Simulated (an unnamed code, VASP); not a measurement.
**GaSi2P in two plane-wave programs**

One calculation is typed for both programs; each brings its own data sets. How far apart do they land? The cell is taken from a series of runs on this material, whose earlier steps may have relaxed, scaled, displaced or heated it; both programs get it as it stands.

Method: plane waves, with VASP 6.6.1 beside it; PBEsol, spin-orbit coupling, in the unnamed code.

### 1. The structure

The cell holds 12 atoms: 3 Ga, 3 P and 6 Si. Its edges and angles: a = 3.843 Å, b = 5.429 Å, c = 11.551 Å, α = 90.0°, β = 90.0°, γ = 90.0°. It derives from GaP. The structure's axis is c.

### 2. The unnamed code: single point, PBEsol, spin-orbit coupling

The unnamed code runs on its PAW fully relativistic soft_1 files.

A single point takes one fixed geometry, so differences don't come from the geometry; what else differs is listed under the comparison.

input.yaml reads:

```yaml
crystal:
  lattice:
    - [3.843404156, 0.0, 0.0]
    - [0.0, 5.4290093868, -5.64569e-05]
    - [0.0, -0.0001197637, 11.5507987848]
  atoms:
    - { symbol: Ga, position: [0.0, 0.0084371012, 0.0803806764] }
    - { symbol: P, position: [0.5, 0.2643226924, 0.0840269086] }
    - { symbol: Ga, position: [0.5, 0.5239220141, 0.2507303519] }
    - { symbol: P, position: [0.0, 0.7735290135, 0.2507058409] }
    - { symbol: Ga, position: [0.0, 0.0084593226, 0.4210271962] }
    - { symbol: P, position: [0.5, 0.26432075, 0.41742573] }
    - { symbol: Si, position: [0.5, 0.4884272085, 0.5851695215] }
    - { symbol: Si, position: [0.0, 0.7368720631, 0.5835029202] }
    - { symbol: Si, position: [0.0, -0.0219224777, 0.7507067365] }
    - { symbol: Si, position: [0.5, 0.2283423147, 0.7507281947] }
    - { symbol: Si, position: [0.5, 0.4884205659, 0.9162917447] }
    - { symbol: Si, position: [0.0, 0.7368694318, 0.9179016077] }
kpoints:
  mp_grid: { grid: [6, 4, 2] }
  band_path:
    path:
      - [0.0, 0.0, 0.0]
      - [-0.5, 0.0, 0.0]
      - [-0.5, 0.0, 0.5]
      - [0.0, 0.0, 0.5]
      - [0.0, -0.5, 0.5]
      - [-0.5, -0.5, 0.5]
      - [-0.5, -0.5, 0.0]
      - [0.0, -0.5, 0.0]
      - [0.0, -0.15, 0.0]
    npoints: 1
hamiltonian:
  xc: pbesol
  pseudopotentials: { kind: paw_fr, paw: { folder: soft_1 }, xc_functional: pbe }
scf:
  occupations: { method: fermi_dirac, width: 0.02 }
  n_extra_bands: 16
magnetization:
  noncollinear: true
  spin_orbit: true
output:
  eigenvalues: true
  forces: true
  stress: true
  write_density: true
  write_potential: true
  elf: true
  volumetric_format: npy
```

The run is started by

```bash
$ dft run input.yaml --threads 4 --pin off --max-ram 17510MiB --backend cpu --events-out ev --progress --plain --runs-dir out
```

Numbers of over 12 decimals in the logs are rounded to 6 here.

The program printed:

```text
scf.n_extra_bands = 16 over 78 filled bands (N_el = 78.0): the run solves 94 bands
Engine: dft, aarch64-unknown-linux-gnu
Pseudopotentials: kind: paw_fr
Pseudopotential: Ga, paw, valence charge 13, recommended cutoff 420 eV (normal), soft_1/Ga.paw
Pseudopotential: P, paw, valence charge 5, recommended cutoff 420 eV (normal), soft_1/P.paw
Pseudopotential: Si, paw, valence charge 4, recommended cutoff 420 eV (normal), soft_1/Si.paw
Functional definition: PBEsol
  exchange = pbesol_x
  correlation = pbesol_c
non-collinear run that drives no moment, with spin-orbit: no starting moment large enough to seed its density (crystal.atoms[].spin), no starting occupations that ask for one, no magnetisation constraint and no magnetic field, so the semilocal B_xc is pinned to zero
Crystal: 12 atoms, lattice volume = 241.018 Å³
Basis set: ecut = 420 eV, 4705 PW (Γ), exchange–correlation on 54×80×160 points (8 copies of the dense FFT grid, shifted against one another)
Bands: 94, of which v1, the nominal top of the filled ones, is band 78 counted from 1 (77 counted from 0)
Symmetry: 2 space group operations + 2 with time reversal
Magnetic group: BNS 6.19 (UNI 26), of the structure as read, at distance tolerance 6.2e-5 Å
k-points: 24 of 48 (time reversal used)
Projection manifold: j_resolved (fully-relativistic pseudo-atomic orbitals)
Non-local potential: Ga, projectors of the file, resolved by j, l = 0: 2, l = 1: 4, l = 2: 6, l = 3: 2
Non-local potential: P, projectors of the file, resolved by j, l = 0: 2, l = 1: 4, l = 2: 2
Non-local potential: Si, projectors of the file, resolved by j, l = 0: 2, l = 1: 4, l = 2: 2
PAW form: soft (Blöchl's): semilocal exchange-correlation on the pseudo side does not see the compensation charge
PAW frozen core: Ga, regenerated for the run's functional, and the local potential with it (the file was generated under x = pbe(κ = 0.804, μ = 0.219515), c = pbe(β = 0.066725))
PAW frozen core: P, regenerated for the run's functional, and the local potential with it (the file was generated under x = pbe(κ = 0.804, μ = 0.219515), c = pbe(β = 0.066725))
PAW frozen core: Si, regenerated for the run's functional, and the local potential with it (the file was generated under x = pbe(κ = 0.804, μ = 0.219515), c = pbe(β = 0.066725))
PAW one-centre angular grid: Ga, 590 points (default); XC on 64 Gauss nodes
PAW one-centre angular grid: P, 110 points (default); XC on 64 Gauss nodes
PAW one-centre angular grid: Si, 110 points (default); XC on 64 Gauss nodes
Initial density: superposition of atomic densities (chi_scale 0.1, normalization cell, long waves kept (reshape's long-wave potential 0.26 eV rms))
Initial wavefunctions: pseudopotential atomic-orbital guess
Functional: x = pbesol(κ = 0.804, μ = 0.123457), c = pbesol(β = 0.046)
SCF iter   1: F=—  HF=-17182.498783 eV  |F-HF|=—  |Δ(HF+E_count)|=         —  Δρ=4.56e-2  dr2=5.83e0  dr2_m=0.00e0 (ungated)  ethr=3.10e-3  |M|=0.00e0 ∫|m|=0.00e0 μB  |m|>n=0.0e0 m-floor=0.0e0 τ_xc=0.0e0  β_m=0.30  ⟨swp⟩=8.6  Hψ=12950  notcnv=0  defer=14
preconditioner: auto → Resta (q_TF=auto, 2.261 Å⁻¹)  ε∞=4.6  [insulator: Δε(μ)=0.763 eV  Ē_g=11.102 eV  σ=0.020 eV  W_gap=1.00  n_scr=44 (ndim 8)  ℏωp=21.1 eV  f_vac=0.000  D(μ)=0.00/eV (n_scr^D=0)  ε∞_Penn≈4.6]
spin=Noncollinear: Resta preconditioning applied to the charge; magnetization (m_x, m_y, m_z) channels mix plain (no charge-response kernel on spin).
SCF iter   2: F=—  HF=-17181.746525 eV  |F-HF|=—  |Δ(HF+E_count)|=   7.52e-1  Δρ=3.39e-2  dr2=2.75e0  dr2_m=0.00e0 (ungated)  ethr=3.10e-3  |M|=0.00e0 ∫|m|=0.00e0 μB  |m|>n=0.0e0 m-floor=0.0e0 τ_xc=0.0e0  β_m=0.65  ⟨swp⟩=2.6  Hψ=2797  notcnv=0  defer=216
SCF iter   3: F=—  HF=-17181.092823 eV  |F-HF|=—  |Δ(HF+E_count)|=   6.54e-1  Δρ=5.16e-3  dr2=6.92e-2  dr2_m=0.00e0 (ungated)  ethr=3.10e-3  |M|=0.00e0 ∫|m|=0.00e0 μB  |m|>n=0.0e0 m-floor=0.0e0 τ_xc=0.0e0  β_m=0.65  ⟨swp⟩=3.6  Hψ=3396  notcnv=0  defer=216
SCF iter   4: F=—  HF=-17181.070982 eV  |F-HF|=—  |Δ(HF+E_count)|=   2.18e-2  Δρ=2.49e-3  dr2=1.67e-2  dr2_m=0.00e0 (ungated)  ethr=8.88e-5  |M|=0.00e0 ∫|m|=0.00e0 μB  |m|>n=0.0e0 m-floor=0.0e0 τ_xc=0.0e0  β_m=0.59  ⟨swp⟩=3.7  Hψ=4781  notcnv=0  defer=242
SCF iter   5: F=—  HF=-17181.065952 eV  |F-HF|=—  |Δ(HF+E_count)|=   5.03e-3  Δρ=1.03e-3  dr2=2.76e-3  dr2_m=0.00e0 (ungated)  ethr=2.14e-5  |M|=0.00e0 ∫|m|=0.00e0 μB  |m|>n=0.0e0 m-floor=0.0e0 τ_xc=0.0e0  β_m=0.79  ⟨swp⟩=2.0  Hψ=4028  notcnv=0  defer=242
SCF iter   6: F=—  HF=-17181.068128 eV  |F-HF|=—  |Δ(HF+E_count)|=   2.18e-3  Δρ=2.42e-4  dr2=1.08e-4  dr2_m=0.00e0 (ungated)  ethr=3.53e-6  |M|=0.00e0 ∫|m|=0.00e0 μB  |m|>n=0.0e0 m-floor=0.0e0 τ_xc=0.0e0  β_m=0.86  ⟨swp⟩=3.0  Hψ=3988  notcnv=0  defer=242
SCF iter   7: F=—  HF=-17181.068242 eV  |F-HF|=—  |Δ(HF+E_count)|=   1.14e-4  Δρ=3.59e-5  dr2=3.10e-6  dr2_m=0.00e0 (ungated)  ethr=1.39e-7  |M|=0.00e0 ∫|m|=0.00e0 μB  |m|>n=0.0e0 m-floor=0.0e0 τ_xc=0.0e0  β_m=0.84  ⟨swp⟩=2.1  Hψ=3226  notcnv=0  defer=242
SCF iter   8: F=—  HF=-17181.068175 eV  |F-HF|=—  |Δ(HF+E_count)|=   6.64e-5  Δρ=2.37e-5  dr2=8.54e-7  dr2_m=0.00e0 (ungated)  ethr=3.98e-9  |M|=0.00e0 ∫|m|=0.00e0 μB  |m|>n=0.0e0 m-floor=0.0e0 τ_xc=0.0e0  β_m=0.75  ⟨swp⟩=2.0  Hψ=3908  notcnv=0  defer=242
SCF iter   9: F=—  HF=-17181.068175 eV  |F-HF|=—  |Δ(HF+E_count)|=   1.93e-7  Δρ=7.47e-6  dr2=9.18e-8  dr2_m=0.00e0 (ungated)  ethr=1.28e-10  |M|=0.00e0 ∫|m|=0.00e0 μB  |m|>n=0.0e0 m-floor=0.0e0 τ_xc=0.0e0  β_m=0.82  ⟨swp⟩=21.1  Hψ=22093  notcnv=0
SCF iter  10: F=-17181.068175 eV  HF=-17181.068175 eV  |F-HF|=3.20e-9  |Δ(HF+E_count)|=   1.24e-7  Δρ=2.28e-6  dr2=1.83e-8  dr2_m=0.00e0 (ungated)  ethr=1.18e-10  |M|=0.00e0 ∫|m|=0.00e0 μB  |m|>n=0.0e0 m-floor=0.0e0 τ_xc=0.0e0  ⟨swp⟩=9.5  Hψ=15126  notcnv=0
SCF 1 converged in 10 iterations: F = -17181.068175 eV  dr2 = 1.83e-8
  greatest PAW one-centre occupation: 0.994 electrons in one spin orbital (limit 2), on the Ga atom at site 2 (counted from 0), in its partial waves of l = 2
NSCF: frozen V_eff on 9 k-points
SCF converged after 10 iterations
Magnetization: |M| = 0.0000 μB,  M = (+0.0000, +0.0000, +0.0000) μB
Absolute magnetization: 0.0000 μB (∫|m|)
  site 0: m = (+0.0000, +0.0000, +0.0000) μB, |m| = 0.0000 μB  (R = 0.97 Å)
  site 1: m = (+0.0000, +0.0000, +0.0000) μB, |m| = 0.0000 μB  (R = 0.94 Å)
  site 2: m = (+0.0000, +0.0000, +0.0000) μB, |m| = 0.0000 μB  (R = 0.97 Å)
  site 3: m = (+0.0000, +0.0000, +0.0000) μB, |m| = 0.0000 μB  (R = 0.97 Å)
  site 4: m = (+0.0000, +0.0000, +0.0000) μB, |m| = 0.0000 μB  (R = 0.97 Å)
  site 5: m = (+0.0000, +0.0000, +0.0000) μB, |m| = 0.0000 μB  (R = 0.94 Å)
  site 6: m = (+0.0000, +0.0000, +0.0000) μB, |m| = 0.0000 μB  (R = 0.94 Å)
  site 7: m = (+0.0000, +0.0000, +0.0000) μB, |m| = 0.0000 μB  (R = 0.96 Å)
  site 8: m = (+0.0000, +0.0000, +0.0000) μB, |m| = 0.0000 μB  (R = 0.96 Å)
  site 9: m = (+0.0000, +0.0000, +0.0000) μB, |m| = 0.0000 μB  (R = 0.97 Å)
  site 10: m = (+0.0000, +0.0000, +0.0000) μB, |m| = 0.0000 μB  (R = 0.94 Å)
  site 11: m = (+0.0000, +0.0000, +0.0000) μB, |m| = 0.0000 μB  (R = 0.96 Å)
Free energy (F): -17181.068175 eV
Harris-Foulkes:  -17181.068175 eV  (|F-HF|=3.20e-9)
Internal energy: -17181.068175 eV  (E = F + TS)
E sigma→0 (E₀):  -17181.068175 eV
Fermi energy:    7.103689 eV
--- Per-component energies (eV) ---
  E_band       = -168.050984
  E_kinetic    = 785.928283
  E_local      = -7234.052455  (includes V_loc(G=0)·N_el)
  E_nonlocal   = -40.654614
  E_hartree    = 4106.818961
  E_xc         = -741.008793
  E_vxc        = -638.885979  (∫ρ·V_xc dr)
  E_paw        = -10472.837473  (= ΣΔE_a)
  E_vpaw       = -1254.020715  (= ΣTr[D̂ρ^β])
  E_aug_tail   = -0.000381  (compensation charges beyond the density's cutoff)
  E_ewald      = -3588.186898
  E_core_change = 2.925195  (= ΣΔE_core)
  E_smearing   = -0.000000  (= −TS)
  E_closure    = 0.000000  (closes the sum)
  Σ components = -17181.068175   (vs F -17181.068175, Δ=0.00e0)
--- Forces (eV/Å), atoms counted from 1 ---
  atom   1  Ga     0.00000000    -0.00663228    -0.00489400
  atom   2  P      0.00000000    -0.00151729     0.00258466
  atom   3  Ga     0.00000000    -0.00039847    -0.00032692
  atom   4  P      0.00000000     0.00926366     0.00039013
  atom   5  Ga     0.00000000    -0.00785446     0.00543196
  atom   6  P      0.00000000    -0.00062085    -0.00263936
  atom   7  Si     0.00000000     0.00204221    -0.00453102
  atom   8  Si     0.00000000    -0.00023100    -0.00110019
  atom   9  Si     0.00000000     0.00187045    -0.00014150
  atom  10  Si     0.00000000     0.00254580    -0.00014265
  atom  11  Si     0.00000000     0.00227125     0.00342493
  atom  12  Si     0.00000000    -0.00072868     0.00194800
  max |Σ_I F_I| component: 1.03e-5 eV/Å
--- Stress (GPa, compression-positive) ---
        0.002252       0.000000       0.000000
        0.000000      -0.014668       0.001096
        0.000000       0.001096      -0.026718
  P = ⅓ Tr σ = -0.0130 GPa (-0.130 kbar)
--- Band table (eV; the first three rows and the last of 24) ---
  k-point 0: bands = [... 74 lower, 6.7234, 6.7234, 6.7454, 6.7454, 7.4792, 7.4792, 7.6672, 7.6672, ... 12 higher]
  k-point 1: bands = [... 74 lower, 6.4396, 6.4396, 6.6575, 6.6575, 7.6538, 7.6538, 8.1063, 8.1063, ... 12 higher]
  k-point 2: bands = [... 74 lower, 6.0705, 6.0705, 6.2053, 6.2053, 7.4876, 7.4876, 8.2884, 8.2884, ... 12 higher]
  k-point 23: bands = [... 74 lower, 5.1287, 5.1287, 5.3407, 5.3407, 8.9967, 8.9967, 9.0643, 9.0643, ... 12 higher]
```

It took 88 s on 4 threads of Arm Neoverse V2, shared host; peak memory 2.5 GiB.

Reading the cycles: dr2 is the Hartree energy of the density residual (eV), the measure of convergence; HF is the Harris–Foulkes estimate of the energy, which meets the free energy F at convergence.

(Part 1 of 2 ends here.)

[Lines on the potential files, build, host, timing and source positions are cut from VASP's logs without a mark.]

[Logs are printed without paths, hosts, clocks, repeated set-up lines and the standing remarks that a program may print on its own settings, such as how far it seeks lower states.]

[Hosts, paths, dates, database ids (printed as entryN), source tags and the programs' standing remarks are cut or masked in the printed files.]

[VASP runs that did not converge can be left out without a line of their own.]
